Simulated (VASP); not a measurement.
Method: PBEsol GGA, VASP's PBE PAW potentials (set 64) (plane waves; VASP). For the alloy's cell: Numerical set-up: 400 eV cut-off, 10×10×3 Γ-centred mesh, tetrahedra with Blöchl corrections, potentials Hg Se Cd.

```csv
end member,E (eV/atom),V (Å³/atom),gap (eV)
CdSe (zinc blende),-3.0875,28.09,0.48
HgSe (zinc blende),-2.4052,28.98,0.00
```

An ordered cell with a fraction 0.50 of the second end member relaxes to

```cif
data_Cd6Hg6Se12
_chemical_formula_sum 'Hg6 Se12 Cd6'
_space_group_name_H-M_alt 'R3m :H'
_space_group_IT_number 160
_space_group_name_Hall 'R 3 -2"'
_cell_length_a 4.32425
_cell_length_b 4.32425
_cell_length_c 42.32084
_cell_angle_alpha 90.000
_cell_angle_beta 90.000
_cell_angle_gamma 120.000
loop_
_atom_site_label
_atom_site_type_symbol
_atom_site_symmetry_multiplicity
_atom_site_Wyckoff_symbol
_atom_site_fract_x
_atom_site_fract_y
_atom_site_fract_z
_atom_site_occupancy
Hg1 Hg 3 a 0.00000 0.00000 0.00024 1
Hg2 Hg 3 a 0.00000 0.00000 0.24981 1
Se1 Se 3 a 0.00000 0.00000 0.31242 1
Se2 Se 3 a 0.00000 0.00000 0.56205 1
Se3 Se 3 a 0.00000 0.00000 0.81259 1
Se4 Se 3 a 0.00000 0.00000 0.06310 1
Cd1 Cd 3 a 0.00000 0.00000 0.49968 1
Cd2 Cd 3 a 0.00000 0.00000 0.75010 1
```
(The calculation used a cell of 8 atoms; values per cell refer to that cell.)

Unless said otherwise, spin-orbit coupling is left out, though it shifts the bands of the heavy elements here.

**Question.** Estimate the mixing energy, the deviation from a linear volume and the gap.

**Answer.** Its energy is -2.7445 eV/atom, so the mixing energy is 2 meV/atom. The volume of 28.56 Å³/atom lies +0.1 % from the linear mean. The cell is without a gap at this level.
